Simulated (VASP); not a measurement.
```yaml
crystal:
  lattice:
    - [0.00000, 3.30000, 3.30000]
    - [3.30000, 0.00000, 3.30000]
    - [3.30000, 3.30000, 0.00000]
  atoms:
    - { symbol: Ba, position: [0.00000, 0.00000, 0.00000] }
    - { symbol: Se, position: [0.50000, 0.50000, 0.50000] }
```

Calculation: G0W0 on PBE orbitals, VASP's PBE PAW potentials (set 64) (plane waves; VASP). Run with PREC = Normal, 500 eV cut-off, 4×4×4 Γ-centred mesh, Gaussian smearing of 0.010 eV, potentials Ba_sv_GW Se_GW.

The mesh is coarse and the basis finite, so the quasiparticle values are not converged.

NBANDS = 64, ENCUTGW = 150 eV, NOMEGA = 64. The PBE levels (eV) that the step starts from are:

```json
[
 {"state": "k1 (0.00, 0.00, 0.00), band 5", "KS energy": "-8.14", "filling": "2"},
 {"state": "k1 (0.00, 0.00, 0.00), band 6", "KS energy": "2.66", "filling": "2"},
 {"state": "k1 (0.00, 0.00, 0.00), band 7", "KS energy": "2.66", "filling": "2"},
 {"state": "k1 (0.00, 0.00, 0.00), band 8", "KS energy": "2.66", "filling": "2"},
 {"state": "k1 (0.00, 0.00, 0.00), band 9", "KS energy": "5.77", "filling": "0"},
 {"state": "k1 (0.00, 0.00, 0.00), band 10", "KS energy": "6.27", "filling": "0"},
 {"state": "k1 (0.00, 0.00, 0.00), band 11", "KS energy": "6.27", "filling": "0"},
 {"state": "k1 (0.00, 0.00, 0.00), band 12", "KS energy": "6.27", "filling": "0"},
 {"state": "k5 (0.50, 0.25, 0.00), band 5", "KS energy": "-7.44", "filling": "2"},
 {"state": "k5 (0.50, 0.25, 0.00), band 6", "KS energy": "1.35", "filling": "2"},
 {"state": "k5 (0.50, 0.25, 0.00), band 7", "KS energy": "1.86", "filling": "2"},
 {"state": "k5 (0.50, 0.25, 0.00), band 8", "KS energy": "2.00", "filling": "2"},
 {"state": "k5 (0.50, 0.25, 0.00), band 9", "KS energy": "5.86", "filling": "0"},
 {"state": "k5 (0.50, 0.25, 0.00), band 10", "KS energy": "8.24", "filling": "0"},
 {"state": "k5 (0.50, 0.25, 0.00), band 11", "KS energy": "8.90", "filling": "0"},
 {"state": "k5 (0.50, 0.25, 0.00), band 12", "KS energy": "8.97", "filling": "0"},
 {"state": "k6 (-0.25, 0.25, 0.00), band 5", "KS energy": "-7.26", "filling": "2"},
 {"state": "k6 (-0.25, 0.25, 0.00), band 6", "KS energy": "1.02", "filling": "2"},
 {"state": "k6 (-0.25, 0.25, 0.00), band 7", "KS energy": "1.68", "filling": "2"},
 {"state": "k6 (-0.25, 0.25, 0.00), band 8", "KS energy": "2.12", "filling": "2"},
 {"state": "k6 (-0.25, 0.25, 0.00), band 9", "KS energy": "6.90", "filling": "0"},
 {"state": "k6 (-0.25, 0.25, 0.00), band 10", "KS energy": "7.54", "filling": "0"},
 {"state": "k6 (-0.25, 0.25, 0.00), band 11", "KS energy": "7.57", "filling": "0"},
 {"state": "k6 (-0.25, 0.25, 0.00), band 12", "KS energy": "8.28", "filling": "0"}
]
```

Problem. Give the quasiparticle energies and renormalisation factors Z.

Solution. 
| state | QP energy (eV) | Z |
|---|---|---|
| k1 (0.00, 0.00, 0.00), band 5 | -8.59 | 0.67 |
| k1 (0.00, 0.00, 0.00), band 6 | 2.16 | 0.75 |
| k1 (0.00, 0.00, 0.00), band 7 | 2.16 | 0.75 |
| k1 (0.00, 0.00, 0.00), band 8 | 2.16 | 0.75 |
| k1 (0.00, 0.00, 0.00), band 9 | 6.28 | 0.80 |
| k1 (0.00, 0.00, 0.00), band 10 | 7.01 | 0.78 |
| k1 (0.00, 0.00, 0.00), band 11 | 7.01 | 0.78 |
| k1 (0.00, 0.00, 0.00), band 12 | 7.01 | 0.78 |
| k5 (0.50, 0.25, 0.00), band 5 | -7.97 | 0.73 |
| k5 (0.50, 0.25, 0.00), band 6 | 0.68 | 0.74 |
| k5 (0.50, 0.25, 0.00), band 7 | 1.27 | 0.75 |
| k5 (0.50, 0.25, 0.00), band 8 | 1.44 | 0.75 |
| k5 (0.50, 0.25, 0.00), band 9 | 6.48 | 0.79 |
| k5 (0.50, 0.25, 0.00), band 10 | 9.08 | 0.77 |
| k5 (0.50, 0.25, 0.00), band 11 | 10.01 | 0.76 |
| k5 (0.50, 0.25, 0.00), band 12 | 10.01 | 0.76 |
| k6 (-0.25, 0.25, 0.00), band 5 | -7.80 | 0.73 |
| k6 (-0.25, 0.25, 0.00), band 6 | 0.33 | 0.74 |
| k6 (-0.25, 0.25, 0.00), band 7 | 1.10 | 0.74 |
| k6 (-0.25, 0.25, 0.00), band 8 | 1.54 | 0.76 |
| k6 (-0.25, 0.25, 0.00), band 9 | 7.65 | 0.77 |
| k6 (-0.25, 0.25, 0.00), band 10 | 8.44 | 0.77 |
| k6 (-0.25, 0.25, 0.00), band 11 | 8.41 | 0.78 |
| k6 (-0.25, 0.25, 0.00), band 12 | 9.26 | 0.76 |
On the mesh the gap opens from 1.98 to 2.96 eV.

The compound is BaSe in the rock salt structure. The cell was not relaxed at this level.
